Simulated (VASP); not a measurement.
# linear Re chain, spacing 2.672 A: magnetic orders, part 2 of 2

Wanted: the lowest of several collinear orders of linear Re chain, spacing 2.672 A.

VASP 6.6.1, plane waves and PAW; the level of theory is named at each step.

So far. Step 2 (Magnetic order, start order fm, signs ++): The largest moment at the end is 3.02 μB, and the moments of the cell sum to 7.24 μB.

### Step 3. Magnetic order, start order AFM 1, signs +-

This step: r2SCAN, spin-polarised, from moments of both signs; plane waves and PAW (Re) (VASP 6.6.1).

Input file INCAR:

```
SYSTEM = Re
PREC = Normal
ENCUT = 350
EDIFF = 1E-06
NELM = 150
ISMEAR = 0
SIGMA = 0.05
LREAL = .FALSE.
ALGO = Normal
METAGGA = R2SCAN
LASPH = .TRUE.
NBANDS = 16
ISPIN = 2
MAGMOM = 1 -1
LMAXMIX = 4
LORBIT = 11
LWAVE = .FALSE.
LCHARG = .TRUE.
NCORE = 2
AMIX = 0.2
BMIX = 1E-04
AMIX_MAG = 0.8
BMIX_MAG = 1E-04
```

Input file POSCAR:

```
Re
1.0
   12.0000000000      0.0000000000      0.0000000000
    0.0000000000     12.0000000000      0.0000000000
    0.0000000000      0.0000000000      5.3440000000
Re
2
Direct
    0.5000000000      0.5000000000      0.0000000000
    0.5000000000      0.5000000000      0.5000000000
```

Input file KPOINTS:

```
Automatic mesh
0
Gamma
1 1 8
0 0 0
```

PAW data sets: Re (PBE family, release 64).

Started as:

```bash
> mpirun -np 2 vasp_std
```

The log of the run:

```text
[banner, memory and clock lines left out]
running    2 mpi-ranks, on    1 nodes
 distrk:  each k-point on    2 cores,    1 groups
 distr:  one band on    2 cores,    1 groups

 POSCAR found type information on POSCAR Re
 POSCAR found :  1 types and       2 ions
 [... a notice as in an earlier step ...]

 LDA part: xc-table for (None), standard interpolation
 POSCAR, INCAR and KPOINTS ok, starting setup
 FFT: planning ... GRIDC
 FFT: planning ... GRID_SOFT
 FFT: planning ... GRID
 WAVECAR not read
 entering main loop
       N       E                     dE             d eps       ncg     rms          rms(c)
DAV:   1    -0.247367601371E+02   -0.24737E+02   -0.22888E+03   480   0.401E+02
DAV:   2    -0.743315406760E+02   -0.49595E+02   -0.43332E+02   640   0.174E+02
DAV:   3    -0.922887775551E+02   -0.17957E+02   -0.15077E+02   528   0.446E+01
DAV:   4    -0.940705692990E+02   -0.17818E+01   -0.15074E+01   576   0.268E+01
DAV:   5    -0.941541872990E+02   -0.83618E-01   -0.74900E-01   488   0.715E+00    0.104E+01
DAV:   6    -0.920717929162E+02    0.20824E+01   -0.38309E+00   568   0.125E+01    0.786E+00
DAV:   7    -0.935950897152E+02   -0.15233E+01   -0.34184E+00   568   0.103E+01    0.377E+00
DAV:   8    -0.935538995014E+02    0.41190E-01   -0.80632E-01   512   0.573E+00    0.241E+00
DAV:   9    -0.936861917003E+02   -0.13229E+00   -0.14798E-01   400   0.304E+00    0.101E+00
DAV:  10    -0.937110269115E+02   -0.24835E-01   -0.10774E-02   464   0.113E+00    0.650E-01
DAV:  11    -0.937247482119E+02   -0.13721E-01   -0.24598E-02   520   0.820E-01    0.281E-01
DAV:  12    -0.937256437724E+02   -0.89556E-03   -0.10197E-02   528   0.564E-01    0.112E-01
DAV:  13    -0.937266020243E+02   -0.95825E-03   -0.59410E-04   424   0.233E-01    0.738E-02
DAV:  14    -0.937266909670E+02   -0.88943E-04   -0.21333E-03   416   0.297E-01    0.424E-02
DAV:  15    -0.937266992903E+02   -0.83233E-05   -0.13790E-04   448   0.106E-01    0.296E-02
DAV:  16    -0.937266521495E+02    0.47141E-04   -0.31209E-04   400   0.122E-01    0.134E-02
DAV:  17    -0.937266854475E+02   -0.33298E-04   -0.30810E-05   384   0.457E-02    0.500E-03
DAV:  18    -0.937266780137E+02    0.74337E-05   -0.80827E-06   392   0.261E-02    0.198E-03
DAV:  19    -0.937266906548E+02   -0.12641E-04   -0.50073E-06   360   0.238E-02    0.141E-03
DAV:  20    -0.937266865697E+02    0.40851E-05   -0.40903E-06   328   0.207E-02    0.576E-04
DAV:  21    -0.937266950607E+02   -0.84910E-05   -0.38037E-06   344   0.204E-02    0.432E-04
DAV:  22    -0.937266837567E+02    0.11304E-04   -0.80041E-06   360   0.331E-02    0.781E-04
DAV:  23    -0.937266933121E+02   -0.95554E-05   -0.99481E-06   384   0.388E-02    0.405E-04
DAV:  24    -0.937266989399E+02   -0.56278E-05   -0.11580E-05   336   0.422E-02    0.446E-04
DAV:  25    -0.937266955415E+02    0.33984E-05   -0.13955E-05   320   0.460E-02    0.329E-04
DAV:  26    -0.937266900294E+02    0.55122E-05   -0.10014E-05   344   0.379E-02    0.260E-04
DAV:  27    -0.937266781560E+02    0.11873E-04   -0.86754E-06   344   0.359E-02    0.237E-04
DAV:  28    -0.937266596828E+02    0.18473E-04   -0.15575E-05   352   0.476E-02    0.666E-04
DAV:  29    -0.937266928536E+02   -0.33171E-04   -0.16801E-05   368   0.489E-02    0.533E-04
DAV:  30    -0.937267225793E+02   -0.29726E-04   -0.69742E-06   328   0.306E-02    0.542E-04
[...]
DAV:  40    -0.937266866669E+02   -0.18127E-04   -0.25047E-06   360   0.206E-02    0.132E-04
DAV:  41    -0.937266891550E+02   -0.24881E-05   -0.70954E-06   336   0.332E-02    0.422E-04
DAV:  42    -0.937266875950E+02    0.15600E-05   -0.14617E-05   352   0.460E-02    0.343E-04
DAV:  43    -0.937266700767E+02    0.17518E-04   -0.17098E-05   368   0.483E-02    0.531E-04
DAV:  44    -0.937266865167E+02   -0.16440E-04   -0.10935E-05   352   0.394E-02    0.337E-04
DAV:  45    -0.937266935659E+02   -0.70493E-05   -0.47220E-06   368   0.251E-02    0.143E-04
DAV:  46    -0.937266827392E+02    0.10827E-04   -0.60082E-06   320   0.303E-02    0.242E-04
DAV:  47    -0.937266729440E+02    0.97952E-05   -0.10047E-05   320   0.394E-02    0.432E-04
DAV:  48    -0.937266789999E+02   -0.60559E-05   -0.84792E-06   336   0.359E-02    0.243E-04
DAV:  49    -0.937266871256E+02   -0.81256E-05   -0.10535E-05   328   0.379E-02    0.278E-04
DAV:  50    -0.937266850592E+02    0.20663E-05   -0.96203E-06   376   0.340E-02    0.194E-04
DAV:  51    -0.937266843760E+02    0.68318E-06   -0.27131E-06   352   0.182E-02
   1 F= -.93726684E+02 E0= -.93721067E+02  d E =-.112351E-01  mag=     0.0000
```

Wall time 2.1 min (2 MPI ranks of AMD EPYC 9R45, shared host); peak memory 0.49 GiB; 4.2 min of CPU time.

Parts of OUTCAR (step 3):

```text
The static configuration has the point symmetry D_4h.

 Found      5 irreducible k-points:

   NELECT =      14.0000    total number of electrons

 E-fermi :  -3.6370

 spin component 1
 k-point     1 :       0.0000    0.0000    0.0000
  band No.  band energies     occupation
    ...
      2      -6.4288      1.00000
      3      -6.4288      1.00000
      4      -6.3380      1.00000
      5      -5.9807      1.00000
      6      -5.9798      1.00000
      7      -2.1304      0.00000
      8      -2.1176      0.00000
      9      -2.1170      0.00000
     10      -1.8538      0.00000
     11      -1.8538      0.00000
    ...

 k-point     2 :       0.0000    0.0000    0.1250
  band No.  band energies     occupation
    ...
      2      -6.3457      1.00000
      3      -6.3457      1.00000
      4      -6.3097      1.00000
      5      -5.9740      1.00000
      6      -5.9730      1.00000
      7      -2.3549      0.00000
      8      -2.3549      0.00000
      9      -2.2859      0.00000
     10      -2.1339      0.00000
     11      -2.1332      0.00000
    ...

 k-point     3 :       0.0000    0.0000    0.2500
  band No.  band energies     occupation
    ...
      2      -6.2339      1.00000
      3      -6.1127      1.00000
      4      -6.1127      1.00000
      5      -5.9577      1.00000
      6      -5.9567      1.00000
      7      -3.0427      0.00000
      8      -3.0427      0.00000
      9      -2.9026      0.00000
     10      -2.1732      0.00000
     11      -2.1727      0.00000
    ...

 k-point     4 :       0.0000    0.0000    0.3750
  band No.  band energies     occupation
    ...
      5      -5.7984      1.00000
      6      -5.7984      1.00000
      7      -4.1417      1.00000
      8      -3.6609      0.75000
      9      -3.6609      0.75000
     10      -2.3564      0.00000
     11      -2.2127      0.00000
     12      -2.2123      0.00000
     13       0.0563      0.00000
     14       0.0563      0.00000
    ...

  Total       -0.1462250     -0.1462250    -12.4731889      0.0000000     -0.0000000     -0.0000000
  in kB       -0.3044411     -0.3044411    -25.9692340      0.0000000     -0.0000000     -0.0000000
  external PRESSURE =      -8.8593721 kB  Pullay stress =       0.0000000 kB

 POSITION                                       TOTAL-FORCE (eV/Angst)
 -----------------------------------------------------------------------------------
      6.00000      6.00000      0.00000        -0.000000     -0.000000      0.000000
      6.00000      6.00000      2.67200         0.000000      0.000000      0.000000
 -----------------------------------------------------------------------------------
    total drift:                               -0.000000      0.000000      0.000000

  FREE ENERGIE OF THE ION-ELECTRON SYSTEM (eV)
  ---------------------------------------------------
  free  energy   TOTEN  =       -93.7266843760 eV

  energy  without entropy=      -93.7154492776  energy(sigma->0) =      -93.72106683

 total charge
# of ion       s       p       d       tot
------------------------------------------
    1        0.598   0.171   4.668   5.437
    2        0.598   0.171   4.668   5.437
--------------------------------------------------
tot          1.197   0.341   9.336  10.875

 magnetization (x)
# of ion       s       p       d       tot
------------------------------------------
    1        0.191   0.023   3.075   3.290
    2       -0.191  -0.023  -3.075  -3.290
--------------------------------------------------
tot          0.000   0.000   0.000   0.000

[... 8 parts as in an earlier step ...]

[... 3 further parts left out ...]
```

Numbers from this step:

- electronic cycles: 51
- free energy (TOTEN): -93.7267 eV
- energy at zero smearing: -93.7211 eV
- Fermi energy: -3.637 eV

Spin moment in the PAW sphere by atom:

| atom | spin moment in the PAW sphere (μB) |
| --- | --- |
| Re1 | 3.29 |
| Re2 | -3.29 |

Spin density in the ca plane at fractional y = 0.500, with atoms of Re within 0.2 Å of it.

Ten even steps from '_' (-0.85 e/Å³) to '@' (0.87 e/Å³), each cell a mean:
```
==============================
==============================
==============================
==============================
==============================
==============================
==============================
++============================
++++++==================++++++
**++++++====------======++++**
@@##++++==--::__..--====++**%%
@@%%**++==--..____::--==++##@@
@@%%**++==--..____::====++##%%
%%**++++====--..::--====++**##
++++++++================++++++
++++++====================++++
==============================
==============================
==============================
==============================
==============================
==============================
==============================
==============================
```
Columns run along c (5.3 Å), rows up along a (12.0 Å). Atoms in or near the plane, at fractional coordinates: Re at (0.00, 0.50), Re at (0.50, 0.50).

Valence density in the ca plane at fractional y = 0.500, with atoms of Re within 0.2 Å of it. It is the smooth field of the valence electrons, not physical close to the nuclei.

Ten even steps from '_' (0.0 e/Å³) to '@' (1.3 e/Å³), each cell a mean:
```
______________________________
______________________________
______________________________
______________________________
______________________________
______________________________
______________________________
______________________________
______________________________
::............::::..........::
**++--::::--++****==--::--==**
@@##++----++##@@@@**==--==**%%
%%##++----++##%%%%**==--==**%%
====::....::======--::..::--==
....________......__________..
______________________________
______________________________
______________________________
______________________________
______________________________
______________________________
______________________________
______________________________
______________________________
```
Columns run along c (5.3 Å), rows up along a (12.0 Å). Atoms in or near the plane, at fractional coordinates: Re at (0.00, 0.50), Re at (0.50, 0.50).

The largest moment at the end is 3.29 μB, and the moments of the cell sum to 0.00 μB.

### Step 4. No spin polarisation

This step: r2SCAN; plane waves and PAW (Re) (VASP 6.6.1).

A run without spin shows what magnetism as such gains.

INCAR, as its differences from that of step 3:

```diff
@@ -11,9 +11,6 @@
 LASPH = .TRUE.
-NBANDS = 16
-ISPIN = 2
-MAGMOM = 1 -1
-LMAXMIX = 4
+NBANDS = 13
 LORBIT = 11
 LWAVE = .FALSE.
-LCHARG = .TRUE.
+LCHARG = .FALSE.
 NCORE = 2
```

POSCAR is that of step 3.

KPOINTS is that of step 3.

Started as:

```bash
> mpirun -np 2 vasp_std
```

The log of the run:

```text
[... set-up lines as in an earlier step ...]
 entering main loop
       N       E                     dE             d eps       ncg     rms          rms(c)
DAV:   1    -0.230960264489E+02   -0.23096E+02   -0.23808E+03   195   0.492E+02
DAV:   2    -0.709625085335E+02   -0.47866E+02   -0.44626E+02   260   0.228E+02
DAV:   3    -0.917222626336E+02   -0.20760E+02   -0.17965E+02   260   0.607E+01
DAV:   4    -0.935718955438E+02   -0.18496E+01   -0.15837E+01   260   0.333E+01
DAV:   5    -0.936793796299E+02   -0.10748E+00   -0.89698E-01   255   0.720E+00    0.904E+00
DAV:   6    -0.904018004949E+02    0.32776E+01   -0.17486E+00   252   0.150E+01    0.501E+00
DAV:   7    -0.904584004866E+02   -0.56600E-01   -0.18618E-01   260   0.789E+00    0.240E+00
DAV:   8    -0.904712026226E+02   -0.12802E-01   -0.10699E-01   252   0.658E+00    0.712E-01
DAV:   9    -0.904709633786E+02    0.23924E-03   -0.12326E-02   244   0.249E+00    0.290E-01
DAV:  10    -0.904731692773E+02   -0.22059E-02   -0.19708E-03   260   0.628E-01    0.153E-01
DAV:  11    -0.904731787255E+02   -0.94482E-05   -0.10114E-03   221   0.554E-01    0.567E-02
DAV:  12    -0.904730636171E+02    0.11511E-03   -0.87580E-05   234   0.194E-01    0.168E-02
DAV:  13    -0.904730743076E+02   -0.10690E-04   -0.14658E-05   229   0.370E-02    0.118E-02
DAV:  14    -0.904730770650E+02   -0.27574E-05   -0.57542E-06   228   0.248E-02    0.187E-03
DAV:  15    -0.904730796712E+02   -0.26062E-05   -0.89382E-07   155   0.176E-02    0.201E-03
DAV:  16    -0.904730613388E+02    0.18332E-04   -0.62160E-07   155   0.245E-02    0.143E-03
DAV:  17    -0.904730529125E+02    0.84263E-05   -0.67254E-07   110   0.246E-02    0.404E-03
DAV:  18    -0.904730446165E+02    0.82960E-05   -0.38340E-07   105   0.250E-02    0.727E-04
DAV:  19    -0.904730507397E+02   -0.61231E-05   -0.59431E-07   110   0.277E-02    0.544E-03
DAV:  20    -0.904730480194E+02    0.27202E-05   -0.29919E-07   105   0.267E-02    0.147E-03
DAV:  21    -0.904730500412E+02   -0.20217E-05   -0.87282E-07   115   0.208E-02    0.531E-03
DAV:  22    -0.904730427705E+02    0.72707E-05   -0.66419E-07   110   0.357E-02    0.202E-04
DAV:  23    -0.904730508069E+02   -0.80364E-05   -0.55953E-07   120   0.211E-02    0.393E-03
DAV:  24    -0.904730538211E+02   -0.30143E-05   -0.28578E-07   120   0.281E-02    0.344E-04
DAV:  25    -0.904730585259E+02   -0.47048E-05   -0.11571E-06   110   0.189E-02    0.722E-04
DAV:  26    -0.904730463386E+02    0.12187E-04   -0.89377E-07   110   0.365E-02    0.200E-03
DAV:  27    -0.904730442433E+02    0.20953E-05   -0.41320E-07   115   0.265E-02    0.517E-04
DAV:  28    -0.904730496314E+02   -0.53881E-05   -0.39337E-07   105   0.265E-02    0.161E-03
DAV:  29    -0.904730443122E+02    0.53192E-05   -0.38041E-07   100   0.224E-02    0.463E-04
DAV:  30    -0.904730516321E+02   -0.73199E-05   -0.19490E-07   100   0.190E-02    0.129E-03
DAV:  31    -0.904730526715E+02   -0.10394E-05   -0.10836E-07    95   0.137E-02    0.353E-04
DAV:  32    -0.904730546755E+02   -0.20040E-05   -0.22534E-07    95   0.172E-02    0.187E-03
DAV:  33    -0.904730557503E+02   -0.10748E-05   -0.13458E-07    90   0.168E-02    0.218E-04
DAV:  34    -0.904730559148E+02   -0.16456E-06   -0.94635E-08    90   0.702E-03
   1 F= -.90473056E+02 E0= -.90472095E+02  d E =-.192152E-02
```

It took 45 s on 2 MPI ranks; peak memory 0.4 GiB.

OUTCAR, selected parts (step 4):

```text
The static configuration has the point symmetry D_4h.

 Found      5 irreducible k-points:

   k-points           NKPTS =      5   k-points in BZ     NKDIM =      5   number of bands    NBANDS=     13

   NELECT =      14.0000    total number of electrons

 E-fermi :  -4.7613

 k-point     1 :       0.0000    0.0000    0.0000
  band No.  band energies     occupation
    ...
      2      -6.8836      2.00000
      3      -6.8836      2.00000
      4      -6.0738      2.00000
      5      -5.3156      2.00000
      6      -5.3144      2.00000
      7      -4.3134      0.00000
      8      -4.3125      0.00000
      9      -3.9539      0.00000
     10      -2.5171      0.00000
     11      -2.5171      0.00000
    ...

 k-point     2 :       0.0000    0.0000    0.1250
  band No.  band energies     occupation
    ...
      2      -6.7853      2.00000
      3      -6.7853      2.00000
      4      -6.0099      2.00000
      5      -5.2814      2.00000
      6      -5.2802      2.00000
      7      -4.3564      0.00000
      8      -4.3553      0.00000
      9      -4.0773      0.00000
     10      -3.0950      0.00000
     11      -3.0950      0.00000
    ...

  Total       -0.1509558     -0.1509558    -25.2712268      0.0000000      0.0000000      0.0000000
  in kB       -0.3142907     -0.3142907    -52.6148052      0.0000000      0.0000000      0.0000000
  external PRESSURE =     -17.7477955 kB  Pullay stress =       0.0000000 kB

 POSITION                                       TOTAL-FORCE (eV/Angst)
 -----------------------------------------------------------------------------------
      6.00000      6.00000      0.00000         0.000000      0.000000      0.000000
      6.00000      6.00000      2.67200         0.000000      0.000000      0.000000
 -----------------------------------------------------------------------------------
    total drift:                                0.000000      0.000000      0.000000

  FREE ENERGIE OF THE ION-ELECTRON SYSTEM (eV)
  ---------------------------------------------------
  free  energy   TOTEN  =       -90.4730559148 eV

  energy  without entropy=      -90.4711343902  energy(sigma->0) =      -90.47209515

 total charge
# of ion       s       p       d       tot
------------------------------------------
    1        0.604   0.125   4.544   5.273
    2        0.604   0.125   4.544   5.273
--------------------------------------------------
tot          1.208   0.251   9.088  10.547

[... 7 parts as in an earlier step ...]

[... 4 further parts left out ...]
```

Numbers from this step:

```yaml
electronic_cycles: 34
free_energy_toten: -90.4731 eV
energy_at_zero_smearing: -90.4721 eV
fermi_energy: -4.761 eV
```

Energy at zero smearing: -90.47210 eV.

### Step 5. Summary

This step: collinear magnetic orders, r2SCAN; plane waves and PAW (VASP 6.6.1).

No new run; the numbers come from the runs before.

Numbers from this step:

* mean moment in the lowest run: 3.29 μB
* nearest-neighbour exchange: -153.3 meV

Orders, by row:

| order | signs | energy above the lowest (meV/magnetic atom) | total moment (μB) | mean moment on carriers (μB) | gap on the mesh (eV) | signs at the end, of the atoms given a moment |
| --- | --- | --- | --- | --- | --- | --- |
| fm | ++ | 306.6 | 7.242 | 3.016 | 0 | ++ |
| afm 1 | +- | 0 | 0 | 3.29 | 0 | +- |
| nm |  | 1624 | 0 | 0 | 0 | - |

E = E0 - sum over pairs, each once, of J e_i.e_j with unit vectors; J > 0 favours parallel moments; fitted to the orders that kept their signs. Exchange, by row:

| pair | distance in the start cell (Å) | J (meV) |
| --- | --- | --- |
| Re-Re | 2.67 | -153.3 |

### Step 6. Summary of results

```json
{
  "mean moment in the lowest run": "3.29 μB",
  "nearest-neighbour exchange": "-153 meV"
}
```

What this shows: The lowest run started as afm 1 and holds 3.29 μB on average over the atoms that were given a moment; the next state, from fm, lies 306.6 meV a magnetic atom higher. It ends with the signs +- and a net moment of 0.00 μB a cell: opposed moments that cancel. The fit has as many unknowns as energies, so it is exact by construction and farther shells are lumped into these constants. Only these collinear orders were tried, and their comparison leaves spin-orbit coupling out.

[Lines on the potential files, build, host, timing and source positions are cut from VASP's logs without a mark.]

[Logs are printed without paths, hosts, clocks, repeated set-up lines and the standing remarks that a program may print on its own settings, such as how far it seeks lower states.]

[Hosts, paths, dates, database ids (printed as entryN), source tags and the programs' standing remarks are cut or masked in the printed files.]

[Runs that stopped without an error message from VASP are left out.]

[In band tables of VASP the shares of atoms and orbitals are scaled to a sum of 1 inside the atoms' spheres.]
